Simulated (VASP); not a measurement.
Level of theory: PBE GGA, VASP's PBE PAW potentials (set 64) (plane waves; VASP).

A VASP calculation is set up with these files.

POSCAR:
```
Sb in layer 4 of a Ge(100) film
1
    8.1458700000     0.0000000000     0.0000000000
    0.0000000000     8.1458700000     0.0000000000
    0.0000000000     0.0000000000    31.3220000000
Ge Sb H
43 1 16
Direct
  0.9992990759   0.0002560496   0.2689743912
  0.2487716771   0.9997548554   0.3140836933
  0.2484675553   0.2497143153   0.3601279630
  0.9988689674   0.2498092631   0.4063884743
  0.0006991369   0.0004594190   0.4527028317
  0.2517196660   0.9965187356   0.4984362952
  0.2662009669   0.2501687958   0.5430418894
  0.0008433684   0.9828951382   0.6429719726
  0.2554715066   0.9982107676   0.6870249186
  0.2503265977   0.2502480159   0.7313267112
  0.9996836318   0.4996569819   0.2688978751
  0.2491244705   0.4996536625   0.3140204681
  0.2496091945   0.7495731909   0.3601052295
  0.0008149677   0.7499325903   0.4066244556
  0.9998088165   0.4991756546   0.4527311008
  0.2514347502   0.5034589082   0.4983431514
  0.2522374625   0.7498980679   0.5459399087
  0.9998681420   0.7500514377   0.5914323902
  0.0008434855   0.5170846638   0.6429655154
  0.2554776878   0.5022113995   0.6869911941
  0.2534900074   0.7501574295   0.7327923068
  0.4992391654   0.0000485058   0.2692985535
  0.7497067820   0.9998550219   0.3140733796
  0.7493930881   0.2496124913   0.3601129980
  0.4991255674   0.2499007284   0.4060759073
  0.5004528854   0.9989184373   0.4518478810
  0.7495244099   0.9973700439   0.4984093951
  0.7357809756   0.2501419583   0.5433267510
  0.5006606836   0.2501361549   0.5940207722
  0.5008696013   0.9977799323   0.6392753323
  0.7463321350   0.9982795828   0.6870030928
  0.7498166297   0.2499784033   0.7314275760
  0.4999711496   0.4999553951   0.2692811584
  0.7504653045   0.4996742217   0.3141065709
  0.7520430200   0.7498499257   0.3600449818
  0.5011803847   0.7500104903   0.4056168953
  0.5003212742   0.5011323157   0.4518254558
  0.7488969955   0.5033709248   0.4985319407
  0.7477335350   0.7505741166   0.5457822704
  0.5002714827   0.7500175334   0.5926579835
  0.5011317612   0.5023362682   0.6393443103
  0.7464593422   0.5018682121   0.6870673129
  0.7469288030   0.7501432095   0.7327105765
  0.0013958174   0.2500294068   0.5934340757
  0.9994705407   0.1507451067   0.2386222169
  0.9991263510   0.8490779124   0.2388244179
  0.4001823373   0.2501168557   0.7620170983
  0.0986989949   0.2502757421   0.7613174680
  0.9990805244   0.6513007625   0.2389275304
  0.9996403275   0.3494238635   0.2384272199
  0.3990647222   0.7502555043   0.7648427384
  0.0976030710   0.7500301991   0.7613692743
  0.4989915317   0.1508137470   0.2390092814
  0.4987393693   0.8491899475   0.2390409199
  0.9009696623   0.2500292855   0.7615781262
  0.5995364909   0.2498959578   0.7619723439
  0.4995593537   0.6511989403   0.2391590302
  0.4996153063   0.3494466591   0.2388988815
  0.9020238545   0.7502940324   0.7616091506
  0.6006186347   0.7504878619   0.7644633945
```

File KPOINTS:
```
Automatic mesh
0
Gamma
3 3 1
0 0 0
```

**INCAR**
```
GGA=PE   # PBE
ISMEAR=0   # Gaussian
SIGMA=0.05   # width (eV)
ISPIN=2   # spin-polarised
LDIPOL=.TRUE.
SYMPREC=1E-4
LREAL=Auto
LCHARG=.FALSE.
DIPOL=0.5 0.5 0.5
LASPH=.TRUE.
LMAXMIX=4
PREC=Normal
NELMIN=4
LORBIT=11   # lm-projected
NELM=100
ALGO=Normal   # blocked Davidson
MAGMOM=60*0.0167
SYSTEM=Sb in layer 4 of a Ge(100) film
LWAVE=.FALSE.
EDIFF=1E-6   # SCF stop (eV)
LVHAR=.TRUE.
ENCUT=450
NUPDOWN=1
IDIPOL=3
```

POTCAR, in this order: Ge Sb H (PBE.64 set). Program: vasp_std. Read from the step before: WAVECAR.

Output

**OSZICAR**
```
       N       E                     dE             d eps       ncg     rms          rms(c)
DAV:   1    -0.245241644406E+03   -0.24524E+03   -0.11366E-07  1856   0.239E-03    0.392E-04
DAV:   2    -0.245241644406E+03    0.35834E-09   -0.32914E-07  1952   0.452E-03    0.474E-04
DAV:   3    -0.245241644332E+03    0.73872E-07   -0.75822E-08  1800   0.226E-03    0.550E-05
DAV:   4    -0.245241644333E+03   -0.13470E-08   -0.15023E-08  1376   0.261E-04
   1 F= -.24524164E+03 E0= -.24523871E+03  d E =-.587424E-02  mag=     1.0000
```

File OUTCAR:
```
------------------------ aborting loop because EDIFF is reached ----------------------------------------
  FORCE on cell =-STRESS in cart. coord.  units (eV):
  Direction    XX          YY          ZZ          XY          YZ          ZX
  --------------------------------------------------------------------------------------
  Total       16.3214031     16.5227025     -0.5105564      0.0130559     -0.0191533     -0.1178109
  in kB       12.5818249     12.7370024     -0.3935772      0.0100645     -0.0147649     -0.0908179
  external PRESSURE =       8.3084167 kB  Pullay stress =       0.0000000 kB
  volume of cell :     2078.38
      direct lattice vectors                 reciprocal lattice vectors
     8.145870000  0.000000000  0.000000000     0.122761596  0.000000000  0.000000000
     0.000000000  8.145870000  0.000000000     0.000000000  0.122761596  0.000000000
     0.000000000  0.000000000 31.322000000     0.000000000  0.000000000  0.031926441
 POSITION                                       TOTAL-FORCE (eV/Angst)
 -----------------------------------------------------------------------------------
      8.14016      0.00209      8.42482         0.003134     -0.008066     -0.013000
      2.02646      8.14387      9.83773        -0.001802     -0.006312     -0.004273
      2.02398      2.03414     11.27993         0.001381      0.001082      0.005543
      8.13666      2.03491     12.72890        -0.004634      0.002810      0.005896
      0.00570      0.00374     14.17956        -0.001378     -0.002697     -0.000980
      2.05048      8.11751     15.61202        -0.000562      0.001562      0.002275
      2.16844      2.03784     17.00916        -0.002750     -0.002940     -0.002754
      0.00687      8.00654     20.13917         0.005316      0.002888     -0.001009
      2.08104      8.13130     21.51899        -0.001075      0.003006      0.004761
      2.03913      2.03849     22.90662        -0.001569     -0.002680      0.002687
      8.14329      4.07014      8.42242        -0.007094     -0.004461     -0.005198
      2.02934      4.07011      9.83575         0.002520     -0.000080     -0.003725
      2.03328      6.10593     11.27922        -0.002130     -0.000384      0.004028
      0.00664      6.10885     12.73629         0.000295     -0.003946      0.003730
      8.14431      4.06622     14.18044         0.003729      0.004445     -0.002672
      2.04815      4.10111     15.60910        -0.004654     -0.002453     -0.000676
      2.05469      6.10857     17.09993         0.002898     -0.002367     -0.008035
      8.14480      6.10982     18.52485        -0.004866      0.000825     -0.011001
      0.00687      4.21210     20.13897        -0.003069      0.008336     -0.006155
      2.08109      4.09095     21.51794         0.013300     -0.005226      0.003038
      2.06490      6.11068     22.95252        -0.004919     -0.001037     -0.001683
      4.06674      0.00040      8.43497         0.007796     -0.009062     -0.020052
      6.10701      8.14469      9.83741         0.010289      0.002230      0.003296
      6.10446      2.03331     11.27946        -0.002293     -0.007117      0.012837
      4.06581      2.03566     12.71911         0.002324      0.005407      0.000783
      4.07662      8.13706     14.15278         0.001829      0.004055      0.003355
      6.10553      8.12445     15.61118         0.000263     -0.003060     -0.001470
      5.99358      2.03762     17.01808         0.005499      0.001123      0.000874
      4.07832      2.03758     18.60592         0.005539     -0.000407      0.005363
      4.08002      8.12779     20.02338         0.000884      0.004659      0.003138
      6.07952      8.13186     21.51831        -0.001042     -0.003291      0.006297
      6.10791      2.03629     22.90977        -0.014409      0.000208     -0.006322
      4.07270      4.07257      8.43442        -0.012830      0.026311     -0.009120
      6.11319      4.07028      9.83845        -0.001760      0.001725      0.003594
      6.12604      6.10818     11.27733        -0.004754      0.005252      0.000097
      4.08255      6.10949     12.70473        -0.012927     -0.001194     -0.012578
      4.07555      4.08216     14.15208        -0.001155     -0.005551      0.002777
      6.10042      4.10039     15.61502         0.003169      0.004480      0.001796
      6.09094      6.11408     17.09499         0.007049     -0.000395      0.000884
      4.07515      6.10955     18.56323        -0.004130      0.000758     -0.000922
      4.08215      4.09197     20.02554         0.001415     -0.001911      0.006409
      6.08056      4.08815     21.52032         0.005343     -0.013177      0.005402
      6.08438      6.11057     22.94996         0.039399      0.004221     -0.010411
      0.01137      2.03671     18.58754        -0.014275     -0.011348      0.002688
      8.14156      1.22795      7.47413         0.001056      0.001976      0.000846
      8.13875      6.91648      7.48046        -0.000458      0.004603      0.002036
      3.25983      2.03742     23.86790        -0.003199      0.001386      0.003884
      0.80399      2.03871     23.84599        -0.006768      0.000527      0.004769
      8.13838      5.30541      7.48369         0.001711     -0.001753     -0.001224
      8.14294      2.84636      7.46802         0.001337      0.007574      0.004975
      3.25073      6.11148     23.95640        -0.004156     -0.001091     -0.006385
      0.79506      6.10965     23.84761         0.000328      0.000537     -0.000578
      4.06472      1.22851      7.48625         0.003800     -0.000270      0.005051
      4.06267      6.91739      7.48724         0.003170      0.005448      0.003540
      7.33918      2.03671     23.85415         0.006000     -0.001005      0.010162
      4.88375      2.03562     23.86650        -0.001630      0.000645     -0.002443
      4.06935      5.30458      7.49094         0.002777     -0.005411      0.002716
      4.06980      2.84655      7.48279         0.005292      0.003639      0.002865
      7.34777      6.11180     23.85512        -0.008392     -0.000352     -0.001240
      4.89256      6.11338     23.94452        -0.014165     -0.002672      0.001517
 -----------------------------------------------------------------------------------
    total drift:                                0.043400     -0.008860     -0.389823
  FREE ENERGIE OF THE ION-ELECTRON SYSTEM (eV)
  ---------------------------------------------------
  free  energy   TOTEN  =      -245.2416443330 eV

  energy  without entropy=     -245.2357700880  energy(sigma->0) =     -245.23870721

 total charge

# of ion       s       p       d       tot
------------------------------------------
    1        1.103   1.365   0.081   2.549
    2        1.124   1.235   0.053   2.412
    3        1.132   1.208   0.055   2.395
    4        1.134   1.206   0.055   2.395
    5        1.137   1.203   0.054   2.394
    6        1.144   1.198   0.054   2.397
    7        1.154   1.180   0.054   2.389
    8        1.147   1.188   0.055   2.389
    9        1.127   1.231   0.054   2.411
   10        1.104   1.362   0.081   2.546
   11        1.103   1.365   0.081   2.549
   12        1.124   1.234   0.053   2.411
   13        1.133   1.209   0.055   2.396
   14        1.135   1.203   0.054   2.393
   15        1.137   1.201   0.054   2.393
   16        1.144   1.198   0.054   2.396
   17        1.141   1.197   0.054   2.393
   18        1.141   1.200   0.055   2.396
   19        1.147   1.188   0.055   2.389
   20        1.127   1.231   0.054   2.411
   21        1.104   1.361   0.081   2.546
   22        1.103   1.365   0.081   2.549
   23        1.123   1.236   0.053   2.413
   24        1.132   1.209   0.055   2.397
...
```
(Selected blocks of OUTCAR.)

OUTCAR:
```
 val. band max:        0.2844915473   @ k =   0.0000   0.3333   0.0000

 cond. band min:      -0.1476513263   @ k =   0.0000   0.0000   0.0000


 Fermi energy:         0.3048767291

 spin component 1

 k-point     1 :       0.0000    0.0000    0.0000
  band No.  band energies     occupation
      1     -12.5782      1.00000
      2     -12.2129      1.00000
      3     -11.7681      1.00000
      4     -11.2315      1.00000
      5     -11.0183      1.00000
      6     -10.9484      1.00000
      7     -10.8889      1.00000
      8     -10.8585      1.00000
      9     -10.7775      1.00000
     10     -10.7293      1.00000
     11     -10.6553      1.00000
     12     -10.6495      1.00000
     13     -10.6066      1.00000
     14     -10.5626      1.00000
     15     -10.3673      1.00000
     16     -10.1482      1.00000
     17      -9.8986      1.00000
     18      -9.4381      1.00000
     19      -9.3139      1.00000
     20      -9.2349      1.00000
     21      -9.0632      1.00000
     22      -9.0240      1.00000
     23      -8.9720      1.00000
     24      -8.9699      1.00000
     25      -8.8793      1.00000
     26      -8.8201      1.00000
     27      -8.7766      1.00000
     28      -8.7336      1.00000
     29      -8.7006      1.00000
     30      -8.3857      1.00000
     31      -7.6794      1.00000
     32      -7.6005      1.00000
     33      -7.4899      1.00000
     34      -7.4684      1.00000
     35      -7.2349      1.00000
     36      -7.2283      1.00000
     37      -7.1683      1.00000
     38      -7.0414      1.00000
     39      -7.0109      1.00000
     40      -6.8581      1.00000
     41      -6.8108      1.00000
     42      -6.0889      1.00000
     43      -5.9218      1.00000
     44      -5.8567      1.00000
     45      -5.8336      1.00000
     46      -5.6781      1.00000
     47      -4.7930      1.00000
     48      -4.5142      1.00000
     49      -4.4620      1.00000
...
```

This is a single-point run at fixed positions, and its electronic loop converged. NUPDOWN=1 holds the total moment at 1 μB, so the moment is an input and not a result. Unless said otherwise, spin-orbit coupling is left out, though it shifts the bands of the heavy elements here.

The cell is a thin slab with vacuum, built from Ge (diamond).
